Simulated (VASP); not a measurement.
Output of a VASP run:

OUTCAR:
```
 ion  position               nearest neighbor table
   1  0.000  0.000  0.500-   3 2.85   4 2.85   4 2.85   3 2.85   4 2.85   3 2.85   2 2.95   2 2.95
  LATTYP: Found a hexagonal cell.
 ALAT       =     4.2126003326
 C/A-ratio  =     1.4019369353
 Subroutine PRICEL returns:
 Original cell was already a primitive cell.
 Subroutine GETGRP returns: Found 24 space group operations
The static configuration has the point symmetry D_3d.
 The point group associated with its full space group is D_6h.
The dynamic configuration has the point symmetry D_3d.
The overall configuration has the point symmetry D_3d.
 Subroutine INISYM returns: Found 24 space group operations
 Subroutine IBZKPT returns following result:
 Found     30 irreducible k-points:

 Following reciprocal coordinates:
            Coordinates               Weight
  0.000000  0.000000  0.000000      1.000000
  0.125000 -0.000000  0.000000      6.000000
  0.250000 -0.000000  0.000000      6.000000
  0.375000  0.000000  0.000000      6.000000
  0.500000 -0.000000  0.000000      3.000000
  0.125000  0.125000  0.000000      6.000000
  0.250000  0.125000  0.000000     12.000000
  0.375000  0.125000  0.000000     12.000000
  0.250000  0.250000  0.000000      6.000000
  0.375000  0.250000  0.000000      6.000000
  0.000000  0.000000  0.200000      2.000000
  0.125000 -0.000000  0.200000     12.000000
  0.250000 -0.000000  0.200000     12.000000
  0.375000  0.000000  0.200000     12.000000
  0.500000 -0.000000  0.200000      6.000000
  0.125000  0.125000  0.200000     12.000000
  0.250000  0.125000  0.200000     24.000000
  0.375000  0.125000  0.200000     24.000000
  0.250000  0.250000  0.200000     12.000000
  0.375000  0.250000  0.200000     12.000000
  0.000000  0.000000  0.400000      2.000000
  0.125000 -0.000000  0.400000     12.000000
  0.250000 -0.000000  0.400000     12.000000
  0.375000  0.000000  0.400000     12.000000
  0.500000 -0.000000  0.400000      6.000000
  0.125000  0.125000  0.400000     12.000000
  0.250000  0.125000  0.400000     24.000000
  0.375000  0.125000  0.400000     24.000000
  0.250000  0.250000  0.400000     12.000000
  0.375000  0.250000  0.400000     12.000000
   k-points           NKPTS =     30   k-points in BZ     NKDIM =     30   number of bands    NBANDS=     26
   number of dos      NEDOS =    301   number of ions     NIONS =      4
   total plane-waves  NPLWV =   7776
   dimension x,y,z NGX =    18 NGY =   18 NGZ =   24
   dimension x,y,z NGXF=    36 NGYF=   36 NGZF=   48
   ions per type =               2   2
   PREC   = accura    normal or accurate (medium, high low for compatibility)
   ISTART =      0    job   : 0-new  1-cont  2-samecut
   ICHARG =      2    charge: 1-file 2-atom 10-const
   ISPIN  =      2    spin polarized calculation?
   LNONCOLLINEAR =      F non collinear calculations
   LSORBIT =      F    spin-orbit coupling
   INIWAV =      1    electr: 0-lowe 1-rand  2-diag
   ENCUT  =  150.0 eV  11.02 Ry    3.32 a.u.   4.21  4.21  5.90*2*pi/ulx,y,z
   NELM   =    100;   NELMIN=  2; NELMDL= -5     # of ELM steps
   EDIFF  = 0.1E-05   stopping-criterion for ELM
   LREAL  =      F    real-space projection
   NLSPLINE    = F    spline interpolate recip. space projectors
   LMAXMIX     =    4 max onsite mixed and CHGCAR
   VOSKOWN=      0    Vosko Wilk Nusair interpolation
   EDIFFG = 0.1E-04   stopping-criterion for IOM
   NSW    =      0    number of steps for IOM
   NBLOCK =      1;   KBLOCK =      1    inner block; outer block
   IBRION =     -1    ionic relax: 0-MD 1-quasi-New 2-CG
   NFREE  =      0    steps in history (QN), initial steepest desc. (CG)
   ISIF   =      2    stress and relaxation
   ISYM   =      2    0-nonsym 1-usesym 2-fastsym
   TEIN   =    0.0    initial temperature
   TEBEG  =    0.0;   TEEND  =   0.0 temperature during run
   SMASS  =  -3.00    Nose mass-parameter (am)
   PSTRESS=    0.0 pullay stress
   NELECT =      36.0000    total number of electrons
...
```

File OSZICAR:
```
       N       E                     dE             d eps       ncg     rms          rms(c)
DAV:   1     0.111568425586E+03    0.11157E+03   -0.11482E+04  3904   0.499E+02
DAV:   2    -0.978903131715E+01   -0.12136E+03   -0.11565E+03  3708   0.179E+02
DAV:   3    -0.138762451183E+02   -0.40872E+01   -0.40053E+01  3824   0.291E+01
DAV:   4    -0.139250984462E+02   -0.48853E-01   -0.48629E-01  3550   0.310E+00
DAV:   5    -0.139255824273E+02   -0.48398E-03   -0.48382E-03  3594   0.326E-01    0.352E+01
DAV:   6    -0.157696657064E+02   -0.18441E+01   -0.12687E+02  3184   0.692E+01    0.379E+01
DAV:   7    -0.234008428685E+01    0.13430E+02   -0.76127E+01  3186   0.446E+01    0.188E+01
DAV:   8    -0.247365552449E+01   -0.13357E+00   -0.31652E+00  3264   0.911E+00    0.875E+00
DAV:   9    -0.241596697065E+01    0.57689E-01   -0.88953E-01  3276   0.582E+00    0.470E+00
DAV:  10    -0.244518324368E+01   -0.29216E-01   -0.15837E-01  3316   0.249E+00    0.264E+00
DAV:  11    -0.245477904117E+01   -0.95958E-02   -0.30476E-02  3346   0.114E+00    0.188E+00
DAV:  12    -0.246255784452E+01   -0.77788E-02   -0.20122E-02  3290   0.981E-01    0.811E-01
DAV:  13    -0.246307245187E+01   -0.51461E-03   -0.24098E-03  3192   0.332E-01    0.343E-01
DAV:  14    -0.246316663844E+01   -0.94187E-04   -0.28791E-04  3348   0.103E-01    0.104E-01
DAV:  15    -0.246317562526E+01   -0.89868E-05   -0.54393E-05  3234   0.370E-02    0.608E-02
DAV:  16    -0.246318122702E+01   -0.56018E-05   -0.30606E-05  3326   0.315E-02    0.303E-02
DAV:  17    -0.246317868252E+01    0.25445E-05   -0.21734E-06  2352   0.746E-03    0.143E-02
DAV:  18    -0.246317941164E+01   -0.72911E-06   -0.24264E-07  1610   0.295E-03
   1 F= -.24631794E+01 E0= -.24623475E+01  d E =-.249559E-02  mag=     6.7405
```

**OUTCAR**
```
------------------------ aborting loop because EDIFF is reached ----------------------------------------
  FORCE on cell =-STRESS in cart. coord.  units (eV):
  Direction    XX          YY          ZZ          XY          YZ          ZX
  --------------------------------------------------------------------------------------
  Total     -192.2510459   -192.2510864   -195.0514890      0.0000000      0.0000000      0.0000000
  in kB    -3393.6686291  -3393.6693436  -3443.1028257      0.0000000      0.0000000      0.0000000
  external PRESSURE =   -3410.1469328 kB  Pullay stress =       0.0000000 kB
  volume of cell :       90.76
      direct lattice vectors                 reciprocal lattice vectors
     2.106300000 -3.648219000  0.000000000     0.237383089 -0.137053176  0.000000000
     2.106300000  3.648219000  0.000000000     0.237383089  0.137053176  0.000000000
     0.000000000  0.000000000  5.905800000     0.000000000  0.000000000  0.169325070
 POSITION                                       TOTAL-FORCE (eV/Angst)
 -----------------------------------------------------------------------------------
      0.00000      0.00000      2.95290         0.000000     -0.000000     -0.000000
      0.00000      0.00000      0.00000        -0.000000     -0.000000     -0.000000
      2.10630      1.21608      1.47645        -0.000000     -0.000000     -0.000000
      2.10630     -1.21608      4.42935         0.000000      0.000000      0.000000
 -----------------------------------------------------------------------------------
    total drift:                                0.000000      0.000000      0.000000
  FREE ENERGIE OF THE ION-ELECTRON SYSTEM (eV)
  ---------------------------------------------------
  free  energy   TOTEN  =        -2.4631794116 eV

  energy  without entropy=       -2.4606838245  energy(sigma->0) =       -2.46234755

 total charge

# of ion       s       p       d       tot
------------------------------------------
    1        0.255   6.430   5.552  12.237
    2        0.255   6.430   5.552  12.237
    3        1.173   1.245   0.030   2.448
    4        1.173   1.245   0.030   2.448
--------------------------------------------------
tot          2.855  15.351  11.164  29.369

 magnetization (x)

# of ion       s       p       d       tot
------------------------------------------
    1        0.040   0.023   3.478   3.541
    2        0.040   0.023   3.478   3.541
    3        0.018  -0.128   0.002  -0.107
    4        0.018  -0.128   0.002  -0.107
--------------------------------------------------
tot          0.116  -0.210   6.961   6.868
```
(Selected blocks of OUTCAR.)

POSCAR:
```
MnSb
1
    2.1063000000    -3.6482190000     0.0000000000
    2.1063000000     3.6482190000     0.0000000000
    0.0000000000     0.0000000000     5.9058000000
Mn Sb
2 2
Direct
  0.0000000000   0.0000000000   0.5000000000
  0.0000000000   0.0000000000   0.0000000000
  0.3333330000   0.6666670000   0.2500000000
  0.6666670000   0.3333330000   0.7500000000
```

**Question.** Write an INCAR and KPOINTS that could have produced this output.

**Answer.** This is not unique; one that fits is the input of the run itself, PBE GGA, plane waves, VASP's PBE PAW potentials (set 64).

### KPOINTS
```
Automatic mesh
0
Gamma
8 8 5
0 0 0
```

**INCAR**
```
# general
SYSTEM   =  MnSb
PREC     =  Accurate
ENCUT    =  150
LREAL    =  .FALSE.
LASPH    =  .TRUE.

# electronic loop
EDIFF    =  1E-6
NELM     =  100
ALGO     =  Normal
LMAXMIX  =  4

# smearing
ISMEAR   =  1
SIGMA    =  0.1

# functional
GGA      =  PE

# spin
ISPIN    =  2
MAGMOM   =  3.6 3.6 0.0 0.0

# ions
ISIF     =  2

# output
LWAVE    =  .FALSE.
LCHARG   =  .FALSE.
LORBIT   =  10
```

POTCAR, in this order: Mn_pv Sb (PBE.64 set). Program: vasp_std.

At this cut-off the stress carries a Pulay error, which pulls relaxed volumes low. The moments were started parallel, and other spin orders were not tried in this run.

The compound is MnSb in the NiAs type structure. The cell was not relaxed at this level. The run is one of a series of settings (ENCUT = 150 against the base run), some of them coarse on purpose.
